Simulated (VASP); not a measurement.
# Driving VASP from ASE on SiNi

Do ASE scripts that read SiNi from different structure formats give one answer, and do several routes find one equilibrium volume? All runs use r2SCAN. Left out of this account: 1 further run (fields: a reference on another mesh). The start is a computed cell from the Materials Project.

Main program and level: VASP 6.6.1; r2SCAN, spin-polarised from a ferromagnetic start; plane waves and PAW (Si, Ni).

**1. Starting point**

Symmetry: Pmmn, No. 59, orthorhombic system. The conventional cell has a = 2.943 Å, b = 3.280 Å, c = 4.677 Å, α = 90.00°, β = 90.00°, γ = 90.00°. Nearest to Si lie 6 Ni at 2.34 to 2.37 Å. Nearest to Ni lie 6 Si at 2.34 to 2.37 Å. Farther neighbours are not listed.

Coordinates:

```
Si Ni
1.0
     2.94277    0.00000    0.00000
     0.00000    3.28033    0.00000
     0.00000    0.00000    4.67745
Si Ni
2 2
Direct
  0.00000 0.00000 0.15686
  0.50000 0.50000 0.84314
  0.00000 0.00000 0.65750
  0.50000 0.50000 0.34250
```

**2. Self-consistent run (r2SCAN, through ASE)**

A single point through ASE, with the structure read from a POSCAR.

run.py

```python
import numpy as np
from ase.calculators.vasp import Vasp
from ase.io import read
from ase.dft.bandgap import bandgap

atoms = read('structure.vasp')

calc = Vasp(
    xc='r2scan',
    pp='PBE',
    prec='Accurate',
    encut=400,
    ediff=1e-06,
    nelm=100,
    ismear=-1,
    sigma=0.05,
    lreal=False,
    algo='Normal',
    lasph=True,
    nbands=24,
    ispin=2,
    lmaxmix=4,
    lorbit=11,
    lwave=False,
    lcharg=False,
    kpar=4,
    isif=2,
    pp_version='64',
    setups={'Si': '', 'Ni': ''},
    kpts=(10, 9, 7),
    gamma=True,
    txt='vasp.out',
    magmom=[0.0, 0.0, 1.0, 1.0],
)
atoms.calc = calc

print("energy (eV):", round(atoms.get_potential_energy(), 6))
print("Fermi level (eV):", round(calc.get_fermi_level(), 4))
print("forces (eV/A):")
print(np.round(atoms.get_forces(), 4))
print("stress (GPa, Voigt, tension positive):", np.round(atoms.get_stress() * 160.21766, 3))
print("magnetic moment (muB):", round(atoms.get_magnetic_moment(), 3))
gap, p1, p2 = bandgap(calc, direct=False)
print("gap on the mesh (eV):", round(gap, 4))
```

structure.vasp

```
SiNi
1.0
    2.9427706600      0.0000000000      0.0000000000
    0.0000000000      3.2803255400      0.0000000000
    0.0000000000      0.0000000000      4.6774467600
Si Ni
2 2
Direct
    0.0000000000      0.0000000000      0.1568568400
    0.5000000000      0.5000000000      0.8431431600
    0.0000000000      0.0000000000      0.6575044100
    0.5000000000      0.5000000000      0.3424955900
```

PAW data sets: Si and Ni (PBE family, release 64).

Launch:

```bash
export ASE_VASP_COMMAND="mpirun -np 4 vasp_std"
python run.py
```

What it wrote:

```text
energy (eV): -43.100995
Fermi level (eV): 11.5944
forces (eV/A):
[[ 0.      0.      0.0133]
 [ 0.      0.     -0.0133]
 [ 0.      0.     -0.0328]
 [ 0.      0.      0.0328]]
stress (GPa, Voigt, tension positive): [-0.086  0.094  0.128 -0.    -0.    -0.   ]
magnetic moment (muB): 0.0
gap on the mesh (eV): 0.0
```

Run time: 70 s. Hardware: 4 MPI ranks of Intel Xeon 6975P-C (Granite Rapids), shared host; peak memory 0.98 GiB; 4.6 min of CPU time.

Lines that name or quote the potential files are left out of all logs, and their timing lines are given in words.

The INCAR that ASE wrote:

```
ENCUT = 400.000000
SIGMA = 0.050000
EDIFF = 1.00e-06
ALGO = Normal
METAGGA = R2SCAN
PREC = Accurate
ISIF = 2
ISMEAR = -1
ISPIN = 2
KPAR = 4
LMAXMIX = 4
LORBIT = 11
NBANDS = 24
NELM = 100
MAGMOM = 2*0.0000 2*1.0000
LASPH = .TRUE.
LCHARG = .FALSE.
LWAVE = .FALSE.
LREAL = .FALSE.
```

The KPOINTS that ASE wrote:

```
KPOINTS created by Atomic Simulation Environment
0
Gamma
10 9 7
0 0 0
```

vasp.out:

```text
[banner, memory and clock lines left out]
running    4 mpi-ranks, on    1 nodes
 distrk:  each k-point on    1 cores,    4 groups
 distr:  one band on    1 cores,    1 groups

 POSCAR found type information on POSCAR SiNi
 POSCAR found :  2 types and       4 ions
|                                                                             |
|               ----> ADVICE to this user running VASP <----                  |
|                                                                             |
|     You enforced a specific xc type in the INCAR file but a different       |
|     [... a line on the potential file left out ...]
|     I HOPE YOU KNOW WHAT YOU ARE DOING!                                     |
|                                                                             |

 LDA part: xc-table for (None), standard interpolation
 POSCAR, INCAR and KPOINTS ok, starting setup
 FFT: planning ... GRIDC
 FFT: planning ... GRID_SOFT
 FFT: planning ... GRID
 WAVECAR not read
 entering main loop
       N       E                     dE             d eps       ncg     rms          rms(c)
DAV:   1     0.105543023022E+03    0.10554E+03   -0.10516E+04 11584   0.118E+03
DAV:   2    -0.421118518542E+02   -0.14765E+03   -0.13738E+03 11912   0.250E+02
DAV:   3    -0.490681213379E+02   -0.69563E+01   -0.68213E+01 14600   0.650E+01
DAV:   4    -0.491924781580E+02   -0.12436E+00   -0.12429E+00 12880   0.803E+00
DAV:   5    -0.491963386380E+02   -0.38605E-02   -0.38602E-02 15064   0.145E+00    0.207E+01
DAV:   6    -0.500858167270E+02   -0.88948E+00   -0.46429E+01 13552   0.129E+02    0.248E+01
DAV:   7    -0.430643319296E+02    0.70215E+01   -0.15393E+01 13568   0.776E+01    0.481E+00
DAV:   8    -0.431376749069E+02   -0.73343E-01   -0.12860E+00 16928   0.134E+01    0.324E+00
DAV:   9    -0.431027266976E+02    0.34948E-01   -0.15647E-01 16208   0.597E+00    0.504E-01
DAV:  10    -0.431045907560E+02   -0.18641E-02   -0.71660E-03 16352   0.763E-01    0.267E-01
DAV:  11    -0.431047434275E+02   -0.15267E-03   -0.46837E-04 14784   0.220E-01    0.159E-01
DAV:  12    -0.431049257102E+02   -0.18228E-03   -0.36727E-04 14360   0.186E-01    0.551E-02
DAV:  13    -0.431049678854E+02   -0.42175E-04   -0.59094E-05 13264   0.513E-02    0.191E-02
DAV:  14    -0.431049723319E+02   -0.44466E-05   -0.48405E-06 13800   0.152E-02    0.639E-03
DAV:  15    -0.431049755266E+02   -0.31946E-05   -0.42231E-06 12544   0.128E-02    0.533E-03
DAV:  16    -0.431049761501E+02   -0.62346E-06   -0.71328E-07  8832   0.766E-03
   1 F= -.43104976E+02 E0= -.43100995E+02  d E =-.796301E-02  mag=     0.0001
```

From OUTCAR (step 2):

```text
ion  position               nearest neighbor table
   1  0.000  0.000  0.157-   3 2.34   3 2.34   4 2.37   4 2.37   4 2.37   4 2.37   2 2.65   2 2.65
                             2 2.65   2 2.65
   2  0.500  0.500  0.843-   4 2.34   4 2.34   3 2.37   3 2.37   3 2.37   3 2.37   1 2.65   1 2.65
                             1 2.65   1 2.65
   3  0.000  0.000  0.658-   1 2.34   1 2.34   2 2.37   2 2.37   2 2.37   2 2.37   4 2.65   4 2.65
                             4 2.65   4 2.65
   4  0.500  0.500  0.342-   2 2.34   2 2.34   1 2.37   1 2.37   1 2.37   1 2.37   3 2.65   3 2.65
                             3 2.65   3 2.65

  LATTYP: Found a simple orthorhombic cell.
 ALAT       =     2.9427706600
 B/A-ratio  =     1.1147064855
 C/A-ratio  =     1.5894703667

 Subroutine GETGRP returns: Found  8 space group operations
 (whereof  4 operations were pure point group operations)

The static configuration has the point symmetry C_2v.
 The point group associated with its full space group is D_2h.

 Found    120 irreducible k-points:

   k-points           NKPTS =    120   k-points in BZ     NKDIM =    120   number of bands    NBANDS=     24

   dimension x,y,z NGX =    20 NGY =   24 NGZ =   32
   dimension x,y,z NGXF=    40 NGYF=   48 NGZF=   64

   ENCUT  =  400.0 eV  29.40 Ry    5.42 a.u.   4.80  5.35  7.63*2*pi/ulx,y,z

   NELECT =      28.0000    total number of electrons

 k-points in reciprocal lattice and weights: KPOINTS created by Atomic Simulation Env
   0.00000000  0.00000000  0.00000000       0.002
   0.10000000  0.00000000  0.00000000       0.003
   0.20000000  0.00000000  0.00000000       0.003
   0.30000000  0.00000000  0.00000000       0.003
   0.40000000  0.00000000  0.00000000       0.003
   0.50000000  0.00000000  0.00000000       0.002
   0.00000000  0.11111111  0.00000000       0.003
   0.10000000  0.11111111  0.00000000       0.006
   0.20000000  0.11111111  0.00000000       0.006
[...]
0.40000000  0.44444444  0.42857143       0.013
   0.50000000  0.44444444  0.42857143       0.006

 average (electrostatic) potential at core
       1 -81.4394       2 -81.4394       3 -85.7412       4 -85.7412

 E-fermi :  11.5944

 spin component 1
 k-point     1 :       0.0000    0.0000    0.0000
  band No.  band energies     occupation
    ...
     10       8.8348      1.00000
     11       9.2106      1.00000
     12       9.5458      1.00000
     13       9.5926      1.00000
     14      10.2288      1.00000
     15      13.0232      0.00000
     16      14.6958      0.00000
     17      17.1538      0.00000
     18      17.6018      0.00000
     19      19.4679      0.00000
    ...

 k-point     2 :       0.1000    0.0000    0.0000
  band No.  band energies     occupation
    ...
     10       9.0591      1.00000
     11       9.1123      1.00000
     12       9.2673      1.00000
     13       9.5158      1.00000
     14      10.8145      1.00000
     15      11.9543      0.00075
     16      14.8224      0.00000
     17      17.3048      0.00000
     18      18.3385      0.00000
     19      18.7784      0.00000
    ...

 k-point     3 :       0.2000    0.0000    0.0000
  band No.  band energies     occupation
    ...
     10       8.5370      1.00000
     11       9.2274      1.00000
     12       9.2290      1.00000
     13       9.5618      1.00000
     14      10.7729      1.00000
     15      11.7229      0.07108
     16      15.1810      0.00000
     17      16.4962      0.00000
     18      17.3848      0.00000
     19      17.6958      0.00000
    ...

 k-point     4 :       0.3000    0.0000    0.0000
  band No.  band energies     occupation
    ...
     10       8.6163      1.00000
     11       9.0039      1.00000
     12       9.2624      1.00000
     13       9.7263      1.00000
     14      10.3167      1.00000
     15      12.7581      0.00000
     16      14.9078      0.00000
     17      15.2441      0.00000
     18      16.1596      0.00000
     19      17.8663      0.00000
    ...

 k-point     5 :       0.4000    0.0000    0.0000
  band No.  band energies     occupation
    ...
     10       8.8676      1.00000
     11       8.8703      1.00000
     12       9.1540      1.00000
     13       9.8512      1.00000
     14      10.0802      1.00000
     15      13.8800      0.00000
     16      13.9387      0.00000
     17      14.0889      0.00000
     18      16.7823      0.00000
     19      16.9308      0.00000
    ...

 k-point     6 :       0.5000    0.0000    0.0000
  band No.  band energies     occupation
    ...
     10       8.9206      1.00000
     11       8.9233      1.00000
     12       8.9233      1.00000
     13       9.9222      1.00000
     14       9.9222      1.00000
     15      13.5731      0.00000
     16      13.5731      0.00000
     17      15.2942      0.00000
     18      15.2942      0.00000
     19      18.1852      0.00000
    ...

  Total        0.0243639     -0.0264700     -0.0359868      0.0000000      0.0000000      0.0000000
  in kB        0.8645207     -0.9392532     -1.2769440      0.0000000      0.0000000      0.0000000
  external PRESSURE =      -0.4505588 kB  Pullay stress =       0.0000000 kB

  energy-cutoff  :      400.00
  volume of cell :       45.15
      direct lattice vectors                 reciprocal lattice vectors
     2.942770660  0.000000000  0.000000000     0.339815812  0.000000000  0.000000000
     0.000000000  3.280325540  0.000000000     0.000000000  0.304847793  0.000000000
     0.000000000  0.000000000  4.677446760     0.000000000  0.000000000  0.213791851

 POSITION                                       TOTAL-FORCE (eV/Angst)
 -----------------------------------------------------------------------------------
      0.00000      0.00000      0.73369         0.000000      0.000000      0.013268
      1.47139      1.64016      3.94376         0.000000      0.000000     -0.013268
      0.00000      0.00000      3.07544         0.000000      0.000000     -0.032829
      1.47139      1.64016      1.60200         0.000000      0.000000      0.032829
 -----------------------------------------------------------------------------------
    total drift:                               -0.000000      0.000000      0.000000

  FREE ENERGIE OF THE ION-ELECTRON SYSTEM (eV)
  ---------------------------------------------------
  free  energy   TOTEN  =       -43.1049761501 eV

  energy  without entropy=      -43.0970131353  energy(sigma->0) =      -43.10099464

 total charge
# of ion       s       p       d       tot
------------------------------------------
    1        0.734   0.883   0.000   1.617
    2        0.734   0.883   0.000   1.617
    3        0.498   0.656   8.482   9.636
    4        0.498   0.656   8.482   9.636
--------------------------------------------------
tot          2.464   3.076  16.965  22.506

 magnetization (x)
# of ion       s       p       d       tot
------------------------------------------
    1        0.000   0.000   0.000   0.000
    2        0.000   0.000   0.000   0.000
    3       -0.000  -0.000   0.000   0.000
    4       -0.000  -0.000   0.000   0.000
--------------------------------------------------
tot          0.000  -0.000   0.000   0.000

[... 6 further parts left out ...]
```

The moments of the start collapse, so the state is non-magnetic; other starts or orders were not tried. The PAW data sets were made with PBE, which is usual practice but a small mismatch for other functionals.

This step gave:

| Item | Value |
| --- | --- |
| SCF cycles | 16 |
| electrons | 28 |
| bands | 24 |
| irreducible k-points | 120 |
| symmetry operations | 8 |
| free energy (TOTEN) | -43.10 eV |
| energy at zero smearing | -43.10 eV |
| Fermi energy | 11.59 eV |
| pressure | -0.04506 GPa |
| metallic | yes |

The spin moment in the PAW sphere vanishes on all atoms.

The pressure is -0.05 GPa and the largest force 0.033 eV/Å, so the cell is not at a minimum at these settings.

[end of part 1 of 4]

[Lines on the potential files, build, host, timing and source positions are cut from VASP's logs without a mark.]

[Logs are printed without paths, hosts, clocks, repeated set-up lines and the standing remarks that a program may print on its own settings, such as how far it seeks lower states.]

[Hosts, paths, dates, database ids (printed as entryN), source tags and the programs' standing remarks are cut or masked in the printed files.]

[A measured line is paired with the nearest computed mode of its activity, which favours agreement.]

[In band tables of VASP the shares of atoms and orbitals are scaled to a sum of 1 inside the atoms' spheres.]
